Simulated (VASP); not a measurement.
# NdN (F-43m) in VASP: further runs

The runs below take NdN through single point, relaxation of cell and atoms, with PBE.

Program: VASP 6.6.1. These are calculated values, not measurements. Logs are shortened: lines on timing, memory, paths and dates and some standing lists are left out, and cuts for length are marked.

## 1. The cell of the first run

The structure is cubic, space group F-43m (No. 216). The conventional cell has a = 5.510 Å, b = 5.510 Å, c = 5.510 Å, α = 90.00°, β = 90.00°, γ = 90.00°. Within 3.2 Å of Nd (site symmetry -43m) lie 4 N at 2.39 Å. N (site symmetry -43m) has 4 Nd at 2.39 Å within 3.2 Å.

The cell was generated, and may not be a known phase.

## 2. Single point, PBE

INCAR

```
SYSTEM = NdN
  PREC = Accurate
  ENCUT = 600
  EDIFF = 1E-6
  ISMEAR = 0
  SIGMA = 0.02
  LREAL = .False.
  LASPH = .True.
  NELM = 200
  ALGO = Normal
  ISIF = 2
  LWAVE = .False.
  LCHARG = .False.
  GGA = PE
  NBANDS = 15
  GGA_COMPAT = .False.
  LMAXMIX = 6
```

KPOINTS

```
regular mesh
0
Gamma
  8 8 8
  0 0 0
```

POSCAR

```
NdN
1.0
    0.0000000000      2.7547976959      2.7547976959
    2.7547976959      0.0000000000      2.7547976959
    2.7547976959      2.7547976959      0.0000000000
Nd N
1 1
Direct
    0.0000000000      0.0000000000      0.0000000000
    0.2500000000      0.2500000000      0.2500000000
```

Potentials or basis: VASP PAW PBE potentials, release 64 (Nd_3, N), 4f in core.

The run is started by

```sh
$ cat potpaw_PBE.64/Nd_3/POTCAR potpaw_PBE.64/N/POTCAR > POTCAR
$ mpirun -np 1 vasp_std > vasp.out
```

OUTCAR:

```text
SYSTEM = NdN
   PREC = Accurate
   ENCUT = 600
   EDIFF = 1E-6
   ISMEAR = 0
   LREAL = .False.
   LASPH = .True.
   NELM = 200
   ISIF = 2
   GGA = PE

 ion  position               nearest neighbor table
   1  0.000  0.000  0.000-   2 2.39   2 2.39   2 2.39   2 2.39
   2  0.250  0.250  0.250-   1 2.39   1 2.39   1 2.39   1 2.39

  LATTYP: Found a face centered cubic cell.
 ALAT       =     5.5095953918

  Lattice vectors:

 A1 = (   0.0000000000,   2.7547976959,   2.7547976959)
 A2 = (   2.7547976959,   0.0000000000,   2.7547976959)
 A3 = (   2.7547976959,   2.7547976959,   0.0000000000)

Analysis of symmetry for initial positions (statically):
=====================================================================
 Subroutine PRICEL returns:
 Original cell was already a primitive cell.

 Routine SETGRP: Setting up the symmetry group for a
 face centered cubic supercell.

 Subroutine GETGRP returns: Found 24 space group operations
 (whereof 24 operations were pure point group operations)
 out of a pool of 48 trial point group operations.

The static configuration has the point symmetry T_d .

Analysis of symmetry for dynamics (positions and initial velocities):
=====================================================================
 Subroutine PRICEL returns:
 Original cell was already a primitive cell.

 Routine SETGRP: Setting up the symmetry group for a
 face centered cubic supercell.

 Subroutine GETGRP returns: Found 24 space group operations
 (whereof 24 operations were pure point group operations)
 out of a pool of 48 trial point group operations.

The dynamic configuration has the point symmetry T_d .

 Subroutine INISYM returns: Found 24 space group operations
 (whereof 24 operations are pure point group operations),
 and found     1 'primitive' translations

----------------------------------------------------------------------------------------

                                     Primitive cell

  volume of cell :      41.8118

  direct lattice vectors                    reciprocal lattice vectors
     0.000000000  2.754797696  2.754797696    -0.181501531  0.181501531  0.181501531
     2.754797696  0.000000000  2.754797696     0.181501531 -0.181501531  0.181501531
     2.754797696  2.754797696  0.000000000     0.181501531  0.181501531 -0.181501531

  length of vectors
     3.895872263  3.895872263  3.895872263     0.314369874  0.314369874  0.314369874

  position of ions in fractional coordinates (direct lattice)
     0.000000000  0.000000000  0.000000000
     0.250000000  0.250000000  0.250000000

  ion indices of the primitive-cell ions
   primitive index   ion index
                 1           1
                 2           2

----------------------------------------------------------------------------------------

 KPOINTS: regular mesh

Automatic generation of k-mesh.
 Grid dimensions read from file:
 generate k-points for:    8    8    8

 Generating k-lattice:

  Cartesian coordinates                     Fractional coordinates (reciprocal lattice)
    -0.022687691  0.022687691  0.022687691     0.125000000  0.000000000  0.000000000
     0.022687691 -0.022687691  0.022687691     0.000000000  0.125000000  0.000000000
     0.022687691  0.022687691 -0.022687691     0.000000000  0.000000000  0.125000000

  Length of vectors
     0.039296234  0.039296234  0.039296234

  Shift w.r.t. Gamma in fractional coordinates (k-lattice)
     0.000000000  0.000000000  0.000000000

 Subroutine IBZKPT returns following result:
 ===========================================

 Found     29 irreducible k-points:

 Following reciprocal coordinates:
            Coordinates               Weight
  0.000000  0.000000  0.000000      1.000000
  0.125000  0.000000  0.000000      8.000000
  0.250000  0.000000  0.000000      8.000000
  0.375000  0.000000  0.000000      8.000000
  0.500000  0.000000  0.000000      4.000000
  0.125000  0.125000  0.000000      6.000000
[... 16 lines left out ...]
  0.500000  0.250000  0.125000     48.000000
 -0.375000  0.250000  0.125000     24.000000
 [... further k-points ...]
   k-points           NKPTS =     29   k-points in BZ     NKDIM =     29   number of bands    NBANDS=     15
   number of dos      NEDOS =    301   number of ions     NIONS =      2
   total plane-waves  NPLWV =  32768
   dimension x,y,z NGX =    32 NGY =   32 NGZ =   32
   dimension x,y,z NGXF=    64 NGYF=   64 NGZF=   64
   ions per type =               1   1
   NGX,Y,Z   is equivalent  to a cutoff of  13.66, 13.66, 13.66 a.u.
   NGXF,Y,Z  is equivalent  to a cutoff of  27.31, 27.31, 27.31 a.u.
 SYSTEM =  NdN
   PREC   = accura    normal or accurate (medium, high low for compatibility)
   ISTART =      0    job   : 0-new  1-cont  2-samecut
   ICHARG =      2    charge: 1-file 2-atom 10-const
   ISPIN  =      1    spin polarized calculation?
   LNONCOLLINEAR =      F non collinear calculations
   LSORBIT =      F    spin-orbit coupling
   LASPH  =      T    aspherical Exc in radial PAW
   ENCUT  =  600.0 eV  44.10 Ry    6.64 a.u.   7.78  7.78  7.78*2*pi/ulx,y,z
   NELM   =    200;   NELMIN=  2; NELMDL= -5     # of ELM steps
   EDIFF  = 0.1E-05   stopping-criterion for ELM
   LREAL  =      F    real-space projection
   EDIFFG = 0.1E-04   stopping-criterion for IOM
   NSW    =      0    number of steps for IOM
   IBRION =     -1    ionic relax: 0-MD 1-quasi-New 2-CG
   NFREE  =      0    steps in history (QN), initial steepest desc. (CG)
   ISIF   =      2    stress and relaxation
   ISYM   =      2    0-nonsym 1-usesym 2-fastsym
   POTIM  = 0.5000    time-step for ionic-motion
   TEBEG  =    0.0;   TEEND  =   0.0 temperature during run
   PSTRESS=    0.0 pullay stress
   NELECT =      16.0000    total number of electrons
   NUPDOWN=      -1.0000    fix difference up-down
   EMIN   =  10.00;   EMAX   =-10.00  energy-range for DOS
   EFERMI =   0.00;   METHOD = LEGACY
   ISMEAR =     0;   SIGMA  =   0.02  broadening in eV -4-tet -1-fermi 0-gaus
   EFERMI_NEDOS =   21; number of points for ismear=-14 and -15
   IALGO  =     38    algorithm
   IMIX   =      4    mixing-type and parameters
     AMIX     =   0.40;   BMIX     =  1.00
     AMIX_MAG =   1.60;   BMIX_MAG =  1.00
  volume/ion in A,a.u.               =      20.91       141.08
  Fermi-wavevector in a.u.,A,eV,Ry     =   1.188544  2.246022 19.220078  1.412636
  Thomas-Fermi vector in A             =   2.324671
   LORBIT       =      0    0 simple, 1 ext, 2 COOP (PROOUT), +10 PAW based schemes
   GGA     = PE    functional components
   LHFCALC =     F    Hartree Fock is set to
   AEXX    =    0.0000 exact exchange contribution
   IVDW    =     0    specifies the selected vdW correction
   LEPSILON=     F    determine dielectric tensor
   LRPA    =     F    only Hartree local field effects (RPA)
 non-spin polarized calculation
 Gauss-broadening in eV      SIGMA  =   0.02
  energy-cutoff  :      600.00
  volume of cell :       41.81
 maximum number of plane-waves:      1411
   NGX = 15   NGY = 15   NGZ = 15

 number of electron      16.0000001 magnetization

 Free energy of the ion-electron system (eV)
  ---------------------------------------------------
  ext. energy  EPLUGINS =         0.00000000
  ---------------------------------------------------
  free energy    TOTEN  =       -15.49763391 eV

  energy without entropy =      -15.49763391  energy(sigma->0) =      -15.49763391

 E-fermi :   2.4468     XC(G=0):  -9.7412

 val. band max:        2.2925551364   @ k =   0.5000   0.5000   0.0000
 cond. band min:       3.9012710724   @ k =   0.0000   0.0000   0.0000
 fundamental gap:      1.6087159359
 Fermi energy:         2.4468130603

 k-point     1 :       0.0000    0.0000    0.0000
  band No.  band energies     occupation
      1     -33.7603      2.00000
      2     -14.6696      2.00000
      3     -14.6696      2.00000
      4     -14.6696      2.00000
      5      -9.4508      2.00000
      6       0.4344      2.00000
      7       0.4344      2.00000
      8       0.4344      2.00000
      9       3.9013      0.00000
     10       7.1725      0.00000
     11       7.1725      0.00000
     12      10.0947      0.00000
     13      10.0947      0.00000
     14      10.0947      0.00000
     15      15.7086      0.00000

 k-point     2 :       0.1250    0.0000    0.0000
  band No.  band energies     occupation
      1     -33.7491      2.00000
      2     -14.8593      2.00000
      3     -14.6872      2.00000
      4     -14.6872      2.00000
      5      -9.2755      2.00000
      6       0.3176      2.00000
      7       0.5374      2.00000
      8       0.5374      2.00000
      9       4.5405      0.00000
     10       6.9243      0.00000
     11       6.9243      0.00000
     12       9.7308      0.00000
     13      10.4911      0.00000
     14      10.4911      0.00000
     15      14.5795      0.00000

 k-point     3 :       0.2500    0.0000    0.0000
  band No.  band energies     occupation
      1     -33.7221      2.00000
      2     -15.2665      2.00000
      3     -14.7293      2.00000
      4     -14.7293      2.00000
      5      -8.9333      2.00000
      6       0.3949      2.00000
      7       0.7599      2.00000
      8       0.7599      2.00000
      9       5.6918      0.00000
     10       6.7385      0.00000
     11       6.7385      0.00000
     12       9.1963      0.00000
     13      10.8139      0.00000
     14      10.8139      0.00000
     15      12.7640      0.00000

 k-point     4 :       0.3750    0.0000    0.0000
  band No.  band energies     occupation
      1     -33.6949      2.00000
      2     -15.6224      2.00000
      3     -14.7706      2.00000
      4     -14.7706      2.00000
      5      -8.6857      2.00000
      6       0.8957      2.00000
      7       0.9328      2.00000
      8       0.9328      2.00000
      9       6.0720      0.00000
     10       7.0757      0.00000
     11       7.0757      0.00000
     12       8.7736      0.00000
     13      10.2703      0.00000
     14      10.2703      0.00000
     15      12.4212      0.00000
[... 307 lines left out ...]
 k-point    22 :       0.3750    0.2500    0.1250
  band No.  band energies     occupation
      1     -33.7019      2.00000
      2     -15.4014      2.00000
      3     -14.8953      2.00000
      4     -14.7852      2.00000
      5      -8.6825      2.00000
      6       0.1435      2.00000
      7       1.1011      2.00000
      8       1.2116      2.00000
      9       5.4165      0.00000
     10       6.4863      0.00000
     11       7.6347      0.00000
     12       9.4823      0.00000
     13      10.5806      0.00000
     14      11.0664      0.00000
     15      13.1865      0.00000

 k-point    23 :       0.5000    0.2500    0.1250
  band No.  band energies     occupation
      1     -33.6800      2.00000
      2     -15.6021      2.00000
      3     -15.0034      2.00000
      4     -14.8336      2.00000
      5      -8.4685      2.00000
      6       0.5571      2.00000
      7       1.1171      2.00000
      8       1.5351      2.00000
      9       5.3990      0.00000
     10       6.3542      0.00000
     11       7.7714      0.00000
     12       9.6282      0.00000
     13      10.4304      0.00000
     14      11.1414      0.00000
     15      13.0273      0.00000

 k-point    24 :      -0.3750    0.2500    0.1250
  band No.  band energies     occupation
      1     -33.6709      2.00000
      2     -15.6819      2.00000
      3     -15.0423      2.00000
      4     -14.8582      2.00000
      5      -8.3900      2.00000
      6       0.8628      2.00000
      7       1.0651      2.00000
      8       1.7168      2.00000
      9       5.0446      0.00000
     10       6.6022      0.00000
     11       7.5979      0.00000
     12       9.8632      0.00000
     13      10.1491      0.00000
     14      11.1726      0.00000
     15      13.5049      0.00000

 [... further k-points ...]
[... 5 lines left out ...]
  --------------------------------------------------------------------------------------
  -------------------------------------------------------------------------------------
  Total        0.0476063      0.0476063      0.0476063      0.0000000     -0.0000000     -0.0000000
  in kB        1.8242150      1.8242150      1.8242150      0.0000000     -0.0000000     -0.0000000
  external PRESSURE =       1.8242150 kB  Pullay stress =       0.0000000 kB

 VOLUME and BASIS-vectors are now :
 -----------------------------------------------------------------------------
  energy-cutoff  :      600.00
  volume of cell :       41.81
      direct lattice vectors                 reciprocal lattice vectors
     0.000000000  2.754797696  2.754797696    -0.181501531  0.181501531  0.181501531
     2.754797696  0.000000000  2.754797696     0.181501531 -0.181501531  0.181501531
     2.754797696  2.754797696  0.000000000     0.181501531  0.181501531 -0.181501531

 POSITION                                       TOTAL-FORCE (eV/Angst)
 -----------------------------------------------------------------------------------
      0.00000      0.00000      0.00000        -0.000000      0.000000     -0.000000
      1.37740      1.37740      1.37740         0.000000     -0.000000      0.000000
 -----------------------------------------------------------------------------------
    total drift:                               -0.000000     -0.000000     -0.000000

  FREE ENERGIE OF THE ION-ELECTRON SYSTEM (eV)
  ---------------------------------------------------
  free  energy   TOTEN  =       -15.4976339118 eV

  energy  without entropy=      -15.4976339118  energy(sigma->0) =      -15.49763391
```

Run time: 40 s. Hardware: 1 thread of Intel Xeon 8259CL, shared host; peak memory 0.16 GiB.

What came out:

* Free energy: -15.4976 eV
* Pressure: 0.2 GPa
* Band gap on the k mesh: 1.61 eV (least direct gap 2.18 eV)

Caveat: spin-orbit coupling is left out, which moves the levels of the heavy elements; the 4f electrons are frozen in the core, so they carry no moment and show no levels. A k mesh can miss the band edges.

## 3. Relaxation of cell and atoms, PBE

This run uses another cell than the first one, of 22.84 Å³/atom.

INCAR

```
SYSTEM = NdN
PREC = Accurate
ENCUT = 600
EDIFF = 1E-7
ISMEAR = 0
SIGMA = 0.1
LREAL = .False.
LASPH = .True.
NELM = 200
ALGO = Normal
ISIF = 3
LWAVE = .False.
LCHARG = .False.
GGA = PE
IBRION = 2
NSW = 90
EDIFFG = -0.04
GGA_COMPAT = .False.
NELMIN = 4
LMAXMIX = 6
```

KPOINTS

```
regular mesh
0
Gamma
  6 6 6
  0 0 0
```

POSCAR

```
NdN
1.0
    0.0000000000      2.8372889400      2.8372889400
    2.8372889400      0.0000000000      2.8372889400
    2.8372889400      2.8372889400      0.0000000000
Nd N
1 1
Direct
    0.0000000000      0.0000000000      0.0000000000
    0.7500000000      0.7500000000      0.7500000000
```

Potentials or basis: VASP PAW PBE potentials, release 64 (Nd_3, N), 4f in core.

The run is started by

```sh
$ cat potpaw_PBE.64/Nd_3/POTCAR potpaw_PBE.64/N/POTCAR > POTCAR
$ mpirun -np 1 vasp_std > vasp.out
```

It took 80 s on 1 thread of Intel Xeon 8259CL, shared host; peak memory 0.17 GiB.

The run converged. Its results:

```yaml
Free_energy: -15.5006 eV
Relaxed_volume: 20.95 Å³/atom
Relaxed_cell: a = 3.899 Å, b = 3.899 Å, c = 3.899 Å, α = 60.00°, β = 60.00°, γ = 60.00°
Space_group_after_relaxing_to_0.1_Å: F-43m (No. 216)
Energy_gained_by_relaxing: 45.7 meV/atom
Ionic_steps: 3
Pressure_after_relaxing: -0.1 GPa
Band_gap_on_the_k_mesh: 1.61 eV (least direct gap 2.18 eV)
```

The path:
```csv
step,energy change (eV),largest force (eV/Å),pressure (GPa),volume (Å³)
1,0.0000,0.0000,-7.17,45.68
2,-0.0351,0.0000,7.23,39.25
3,-0.0914,0.0000,-0.05,41.91
```

Final structure:
```
CELL_PARAMETERS angstrom
0.00000 2.75691 2.75691
2.75691 0.00000 2.75691
2.75691 2.75691 0.00000
ATOMIC_POSITIONS crystal
Nd 0.00000 0.00000 0.00000
N 0.75000 0.75000 0.75000
```

Levels at points of the mesh, in eV from the valence-band top:
| k point | band 6 | band 7 | band 8 | band 9 | band 10 | band 11 |
| --- | --- | --- | --- | --- | --- | --- |
| (0.00, 0.00, 0.00) | -1.85 | -1.85 | -1.85 | 1.61 | 4.87 | 4.87 |
| (0.50, 0.00, 0.00) | -1.30 | -1.30 | -1.03 | 3.61 | 5.20 | 5.20 |
| (0.50, 0.50, 0.00) | -2.59 | 0.00 | 0.00 | 2.18 | 4.48 | 6.57 |

Caveat: spin-orbit coupling is left out, which moves the levels of the heavy elements; the 4f electrons are frozen in the core, so they carry no moment and show no levels.

## 4. Relaxation of cell and atoms, PBE

INCAR

```
SYSTEM = NdN
  PREC = Accurate
  ENCUT = 600
  EDIFF = 1E-7
  ISMEAR = 0
  SIGMA = 0.02
  LREAL = .False.
  LASPH = .True.
  NELM = 200
  ALGO = Normal
  ISIF = 3
  LWAVE = .False.
  LCHARG = .False.
  GGA = PE
  IBRION = 2
  NSW = 100
  EDIFFG = -0.01
  GGA_COMPAT = .False.
  NELMIN = 4
  LMAXMIX = 6
```

KPOINTS

```
regular mesh
0
Gamma
  8 8 8
  0 0 0
```

POSCAR

```
NdN
1.0
    0.0000000000      2.7547976959      2.7547976959
    2.7547976959      0.0000000000      2.7547976959
    2.7547976959      2.7547976959      0.0000000000
Nd N
1 1
Direct
    0.0000000000      0.0000000000      0.0000000000
    0.2500000000      0.2500000000      0.2500000000
```

The run is started by

```sh
$ cat potpaw_PBE.64/Nd_3/POTCAR potpaw_PBE.64/N/POTCAR > POTCAR
$ mpirun -np 1 vasp_std > vasp.out
```

Run time: 83 s. Hardware: 1 thread of Intel Xeon 8259CL, shared host; peak memory 0.16 GiB.

Results (log left out):

- Free energy: -15.4977 eV
- Relaxed volume: 20.94 Å³/atom
- Relaxed cell: a = 3.898 Å, b = 3.898 Å, c = 3.898 Å, α = 60.00°, β = 60.00°, γ = 60.00°
- Space group after relaxing (to 0.1 Å): F-43m (No. 216)
- Energy gained by relaxing: 0.0 meV/atom
- Ionic steps: 3
- Pressure after relaxing: 0.0 GPa
- Band gap on the k mesh: 1.61 eV (least direct gap 2.18 eV)

Final structure:
```
CELL_PARAMETERS angstrom
0.00000 2.75649 2.75649
2.75649 0.00000 2.75649
2.75649 2.75649 0.00000
ATOMIC_POSITIONS crystal
Nd 0.00000 0.00000 0.00000
N 0.25000 0.25000 0.25000
```

Levels at points of the mesh, in eV from the valence-band top:
```tsv
k point	band 4	band 5	band 6	band 7	band 8	band 9	band 10	band 11	band 12
(0.00, 0.00, 0.00)	-16.97	-11.74	-1.85	-1.85	-1.85	1.61	4.87	4.87	7.79
(0.50, 0.00, 0.00)	-17.09	-10.90	-1.30	-1.30	-1.03	3.61	5.20	5.20	6.14
(0.50, 0.50, 0.00)	-17.27	-10.61	-2.59	0.00	0.00	2.18	4.48	6.57	7.21
```

Caveat: spin-orbit coupling is left out, which moves the levels of the heavy elements; the 4f electrons are frozen in the core, so they carry no moment and show no levels.

## 5. Summary

| task | cell | k mesh | smearing | gap on the mesh (eV) | pressure (GPa) | relaxed volume (Å³/atom) |
| --- | --- | --- | --- | --- | --- | --- |
| single point | a = 3.896 Å, angles 60.0°, 2 atoms | 8 × 8 × 8 | gaussian 0.02 eV | 1.61 | 0.2 | - |
| relaxation of cell and atoms | relaxed from a = 4.013 Å, angles 60.0°, 2 atoms | 6 × 6 × 6 | gaussian 0.1 eV | 1.61 | -0.1 | 20.95 |
| relaxation of cell and atoms | relaxed from a = 3.896 Å, angles 60.0°, 2 atoms | 8 × 8 × 8 | gaussian 0.02 eV | 1.61 | 0.0 | 20.94 |

Alike in all rows: level PBE; potentials or basis VASP PAW PBE potentials, release 64 (Nd_3, N), 4f in core; no spin polarisation; cutoff (eV) 600.

Caveats: spin-orbit coupling is left out, which moves the levels of the heavy elements; the 4f electrons are frozen in the core, so they carry no moment and show no levels.

Absolute energies hang on the potentials; compare differences alone.
